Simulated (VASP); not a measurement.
OSZICAR of a VASP run on CoPt (L1_0):

**OSZICAR**
```
       N       E                     dE             d eps       ncg     rms          rms(c)
DAV:   1     0.874011217139E+02    0.87401E+02   -0.75248E+03   696   0.122E+03
DAV:   2    -0.115267271308E+02   -0.98928E+02   -0.91741E+02   726   0.256E+02
DAV:   3    -0.146542563577E+02   -0.31275E+01   -0.30376E+01   810   0.559E+01
DAV:   4    -0.146924228012E+02   -0.38166E-01   -0.38027E-01   800   0.538E+00
DAV:   5    -0.146935879867E+02   -0.11652E-02   -0.11652E-02   852   0.100E+00    0.162E+01
DAV:   6    -0.153753166650E+02   -0.68173E+00   -0.11837E+01   710   0.813E+01    0.202E+01
DAV:   7    -0.136112184362E+02    0.17641E+01   -0.85099E+00   832   0.803E+01    0.830E+00
DAV:   8    -0.134888843390E+02    0.12233E+00   -0.35468E-01   852   0.996E+00    0.409E+00
DAV:   9    -0.134460703493E+02    0.42814E-01   -0.69351E-02   918   0.533E+00    0.213E+00
DAV:  10    -0.134316161153E+02    0.14454E-01   -0.23813E-02   938   0.363E+00    0.683E-01
DAV:  11    -0.134299082893E+02    0.17078E-02   -0.52864E-03  1018   0.158E+00    0.265E-01
DAV:  12    -0.134297276744E+02    0.18061E-03   -0.77200E-04   972   0.540E-01    0.107E-01
DAV:  13    -0.134297002388E+02    0.27436E-04   -0.18858E-04   992   0.278E-01    0.362E-02
DAV:  14    -0.134296977230E+02    0.25158E-05   -0.29857E-05   818   0.824E-02    0.213E-02
DAV:  15    -0.134296948821E+02    0.28409E-05   -0.62936E-06   764   0.552E-02    0.800E-03
DAV:  16    -0.134296949953E+02   -0.11329E-06   -0.60083E-07   372   0.883E-03
   1 F= -.13429695E+02 E0= -.13430203E+02  d E =0.152399E-02  mag=     2.2358
```

Problem. Which electronic solver shows in the log?

Solution. It is blocked Davidson (ALGO = Normal, or the opening steps of other solvers). The INCAR had ALGO = Normal.

Problem. How was spin treated?

Solution. Collinear spin (ISPIN = 2): the summary line carries one mag value, 2.24 μB in the cell.

Problem. Can the final energy be trusted as converged?

Solution. The calculation finished and met its thresholds. It stopped with EDIFF = 1E-6, NELM = 100 (PBE GGA, plane waves, VASP's PBE PAW potentials (set 64)).

The compound is CoPt in the L1_0 structure. The cell was not relaxed at this level. The k-mesh is coarse (spacing up to 0.58 per Å, 2π included), so the numbers may not be converged in it. The run is one of a series of settings (KPOINTS 4×4×3 Γ-centred mesh against the base run), some of them coarse on purpose.
